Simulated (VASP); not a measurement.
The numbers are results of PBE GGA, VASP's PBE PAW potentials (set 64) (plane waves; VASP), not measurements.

VASP input:

File POSCAR:
```
SiNi2
4.856780
  1.0000000000   0.0000000000   0.0000000000
  0.0000000000   0.7501573059   0.0000000000
  0.0000000000   0.0000000000   1.4206614259
Si Ni
4 8
Cartesian
  0.2908000000   0.1875393265   0.8713484790
  0.7092000000   0.5626179794   0.5493129469
  0.2092000000   0.5626179794   0.1610177660
  0.7908000000   0.1875393265   1.2596436599
  0.4578800000   0.1875393265   0.4158986324
  0.5421200000   0.5626179794   1.0047627935
  0.0421200000   0.5626179794   1.1262293454
  0.9578800000   0.1875393265   0.2944320805
  0.3288500000   0.1875393265   1.3347824427
  0.6711500000   0.5626179794   0.0858789832
  0.1711500000   0.5626179794   0.6244517297
  0.8288500000   0.1875393265   0.7962096961
```

File KPOINTS:
```
Automatic mesh
0
Gamma
5 6 4
0 0 0
```

INCAR:
```
SYSTEM=SiNi2
PREC=Accurate; ENCUT=300; LREAL=F
LASPH=T
EDIFF=1E-6; NELM=100; ALGO=Normal
LMAXMIX=4
ISMEAR=1; SIGMA=0.1
GGA=PE
ISIF=2
LWAVE=F; LCHARG=F
```

POTCAR, in this order: Si Ni (PBE.64 set). Program: vasp_std.

The resulting files:

OSZICAR:
```
       N       E                     dE             d eps       ncg     rms          rms(c)
DAV:   1     0.575160613883E+03    0.57516E+03   -0.28602E+04  4104   0.145E+03
DAV:   2    -0.260006344569E+02   -0.60116E+03   -0.57730E+03  4104   0.364E+02
DAV:   3    -0.802566629078E+02   -0.54256E+02   -0.51478E+02  4335   0.133E+02
DAV:   4    -0.822638670760E+02   -0.20072E+01   -0.19829E+01  4822   0.245E+01
DAV:   5    -0.823362790043E+02   -0.72412E-01   -0.72339E-01  5070   0.435E+00    0.358E+01
DAV:   6    -0.824433881539E+02   -0.10711E+00   -0.19875E+02  4963   0.131E+02    0.287E+01
DAV:   7    -0.714686656872E+02    0.10975E+02   -0.55485E+01  4485   0.789E+01    0.913E+00
DAV:   8    -0.726176134089E+02   -0.11489E+01   -0.88715E+00  6179   0.463E+01    0.113E+01
DAV:   9    -0.716858524534E+02    0.93176E+00   -0.39842E+00  5528   0.461E+01    0.399E+00
DAV:  10    -0.715268944649E+02    0.15896E+00   -0.59348E-01  5426   0.120E+01    0.116E+00
DAV:  11    -0.715277253622E+02   -0.83090E-03   -0.14088E-01  5084   0.275E+00    0.513E-01
DAV:  12    -0.715269414348E+02    0.78393E-03   -0.14444E-02  4387   0.116E+00    0.196E-01
DAV:  13    -0.715272784988E+02   -0.33706E-03   -0.38702E-03  5348   0.587E-01    0.197E-01
DAV:  14    -0.715267743003E+02    0.50420E-03   -0.87668E-04  5764   0.430E-01    0.105E-01
DAV:  15    -0.715267666149E+02    0.76854E-05   -0.28591E-04  4629   0.164E-01    0.630E-02
DAV:  16    -0.715267643907E+02    0.22242E-05   -0.11905E-05  4514   0.345E-02    0.534E-02
DAV:  17    -0.715267350925E+02    0.29298E-04   -0.71224E-05  5337   0.891E-02    0.181E-02
DAV:  18    -0.715267353888E+02   -0.29628E-06   -0.11212E-05  4767   0.234E-02    0.593E-03
DAV:  19    -0.715267353689E+02    0.19934E-07   -0.39511E-07  2131   0.480E-03
   1 F= -.71526735E+02 E0= -.71523988E+02  d E =-.824147E-02
```

OUTCAR:
```
------------------------ aborting loop because EDIFF is reached ----------------------------------------
  FORCE on cell =-STRESS in cart. coord.  units (eV):
  Direction    XX          YY          ZZ          XY          YZ          ZX
  --------------------------------------------------------------------------------------
  Total       13.6257204     15.8328634     14.8300173      0.0000000      0.0000000      0.0000000
  in kB      178.8058932    207.7695123    194.6094897      0.0000000      0.0000000      0.0000000
  external PRESSURE =     193.7282984 kB  Pullay stress =       0.0000000 kB
  volume of cell :      122.09
      direct lattice vectors                 reciprocal lattice vectors
     4.856780000  0.000000000  0.000000000     0.205897735  0.000000000  0.000000000
     0.000000000  3.643349000  0.000000000     0.000000000  0.274472745  0.000000000
     0.000000000  0.000000000  6.899840000     0.000000000  0.000000000  0.144930897
 POSITION                                       TOTAL-FORCE (eV/Angst)
 -----------------------------------------------------------------------------------
      1.41235      0.91084      4.23195         0.086553     -0.000000      0.004412
      3.44443      2.73251      2.66789        -0.086553     -0.000000     -0.004412
      1.01604      2.73251      0.78203        -0.086553     -0.000000      0.004412
      3.84074      0.91084      6.11781         0.086553     -0.000000     -0.004412
      2.22382      0.91084      2.01993        -0.029285      0.000000     -0.114951
      2.63296      2.73251      4.87991         0.029285      0.000000      0.114951
      0.20457      2.73251      5.46985         0.029285     -0.000000     -0.114951
      4.65221      0.91084      1.42999        -0.029285     -0.000000      0.114951
      1.59715      0.91084      6.48274        -0.025156     -0.000000     -0.012967
      3.25963      2.73251      0.41710         0.025156     -0.000000      0.012967
      0.83124      2.73251      3.03282         0.025156     -0.000000     -0.012967
      4.02554      0.91084      3.86702        -0.025156      0.000000      0.012967
 -----------------------------------------------------------------------------------
    total drift:                                0.000000     -0.000000      0.000000
  FREE ENERGIE OF THE ION-ELECTRON SYSTEM (eV)
  ---------------------------------------------------
  free  energy   TOTEN  =       -71.5267353689 eV

  energy  without entropy=      -71.5184938966  energy(sigma->0) =      -71.52398821
```
(Selected blocks of OUTCAR.)

File OUTCAR:
```
 val. band max:       12.2836917400   @ k =   0.0000   0.1667   0.0000

 cond. band min:      12.2986194731   @ k =   0.2000   0.3333   0.0000


 Fermi energy:        12.2907171782

 k-point     1 :       0.0000    0.0000    0.0000
  band No.  band energies     occupation
      1      -1.0033      2.00000
      2       1.7037      2.00000
      3       1.7943      2.00000
      4       3.7967      2.00000
      5       5.2109      2.00000
      6       5.6871      2.00000
      7       6.4040      2.00000
      8       6.7563      2.00000
      9       7.0720      2.00000
     10       7.3787      2.00000
     11       7.4258      2.00000
     12       7.4628      2.00000
     13       7.7631      2.00000
     14       7.8151      2.00000
     15       7.9926      2.00000
     16       8.0673      2.00000
     17       8.4016      2.00000
     18       8.5031      2.00000
     19       8.6066      2.00000
     20       8.7447      2.00000
     21       8.8446      2.00000
     22       8.8689      2.00000
     23       9.2428      2.00000
     24       9.4012      2.00000
     25       9.4626      2.00000
     26       9.6163      2.00000
     27       9.7469      2.00000
     28       9.8102      2.00000
     29       9.8862      2.00000
     30       9.9013      2.00000
     31      10.0875      2.00000
     32      10.1698      2.00000
     33      10.1787      2.00000
     34      10.2278      2.00000
     35      10.2290      2.00000
     36      10.3752      2.00000
     37      10.4858      2.00000
     38      10.5057      2.00000
     39      10.5646      2.00000
     40      10.7816      2.00000
     41      10.7963      2.00000
     42      10.9449      2.00000
     43      10.9744      2.00000
     44      11.0759      2.00000
     45      11.2407      2.00000
     46      11.2710      2.00000
     47      11.6256      2.00000
     48      12.1003      2.02153
     49      13.0939     -0.00000
     50      13.2529     -0.00000
     51      14.1601     -0.00000
...
```

At this cut-off the stress carries a Pulay error, which pulls relaxed volumes low.

The structure comes from a computed database's SiNi2 entry, with the cell scaled: it is compressed, hence the large positive pressure. How it stands against other phases isn't given here. The cell was not relaxed at this level. The run is not spin-polarised, so no magnetic state was tried.
